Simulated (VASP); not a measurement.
Consider the following.

```
HgSe
1.0
    0.00000     3.07939     3.07939
    3.07939     0.00000     3.07939
    3.07939     3.07939     0.00000
Hg Se
1 1
Direct
  0.00000   0.00000   0.00000
  0.25000   0.25000   0.25000
```

These are r2SCAN+rVV10, VASP's PBE PAW potentials (set 64) (plane waves; VASP 6.6.1) values and carry that method's errors. Settings: 400 eV cut-off, 12×12×12 Γ-centred mesh, tetrahedra with Blöchl corrections, potentials Hg Se.

Problem. Give the energies of bands 2 to 11 at the high-symmetry points, in eV from the Fermi level.

Solution. 
```
band      Γ      X      U      L      W
----  -----  -----  -----  -----  -----
2     -7.19  -6.99  -6.94  -7.02  -6.89
3     -7.19  -6.70  -6.78  -7.02  -6.80
4     -7.19  -6.70  -6.61  -6.41  -6.52
5     -6.46  -6.35  -6.41  -6.41  -6.51
6     -6.46  -6.11  -5.96  -6.15  -5.88
7     -0.72  -5.00  -5.14  -5.38  -5.18
8      0.00  -2.22  -2.79  -0.93  -2.62
9      0.00  -2.22  -1.81  -0.93  -2.36
10     0.00   2.96   3.15   1.36   3.81
11     5.96   3.29   4.75   6.67   5.37
```

It has no gap at this level: it comes out as a metal or semimetal.

The structure comes from a measured HgSe entry (F-43m) of the Crystallography Open Database, whose conditions weren't checked. It was relaxed first.
